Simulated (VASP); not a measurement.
OSZICAR of a VASP run on InN (space group F-43m):

**OSZICAR**
```
       N       E                     dE             d eps       ncg     rms          rms(c)
DAV:   1     0.119194718351E+03    0.11919E+03   -0.79415E+03   424   0.150E+03
DAV:   2    -0.222481701811E+01   -0.12142E+03   -0.11575E+03   446   0.340E+02
DAV:   3    -0.126050743885E+02   -0.10380E+02   -0.10240E+02   516   0.105E+02
DAV:   4    -0.128605728934E+02   -0.25550E+00   -0.25523E+00   464   0.180E+01
DAV:   5    -0.128708208567E+02   -0.10248E-01   -0.10248E-01   541   0.335E+00    0.952E+00
DAV:   6    -0.107386253417E+02    0.21322E+01   -0.84063E+00   611   0.490E+01    0.543E+00
DAV:   7    -0.106976118959E+02    0.41013E-01   -0.56636E-01   452   0.955E+00    0.218E+00
DAV:   8    -0.106854693730E+02    0.12143E-01   -0.98324E-02   486   0.303E+00    0.552E-01
DAV:   9    -0.106820883744E+02    0.33810E-02   -0.87203E-03   662   0.179E+00    0.228E-01
DAV:  10    -0.106825854315E+02   -0.49706E-03   -0.15448E-03   426   0.351E-01    0.823E-02
DAV:  11    -0.106826253168E+02   -0.39885E-04   -0.61280E-05   519   0.721E-02    0.166E-02
DAV:  12    -0.106826248748E+02    0.44197E-06   -0.24723E-05   491   0.535E-02    0.136E-02
DAV:  13    -0.106826239156E+02    0.95920E-06   -0.31497E-06   470   0.317E-02
   1 F= -.10682624E+02 E0= -.10682445E+02  d E =-.357089E-03
```

**Question.** Which electronic solver shows in the log?

**Answer.** It is blocked Davidson (ALGO = Normal, or the opening steps of other solvers). The INCAR had ALGO = Normal.

**Question.** Can the final energy be trusted as converged?

**Answer.** The calculation finished and met its thresholds. It stopped with EDIFF = 1E-6, NELM = 100 (PBE GGA, plane waves, VASP's PBE PAW potentials (set 64)).

The structure comes from a computed database's InN entry; how it stands against other phases isn't given here. The cell was not relaxed at this level. The k-mesh is coarse (spacing up to 0.36 per Å, 2π included), so the numbers may not be converged in it. The run is one of a series of settings (KPOINTS 6×6×6 Γ-centred mesh against the base run), some of them coarse on purpose.
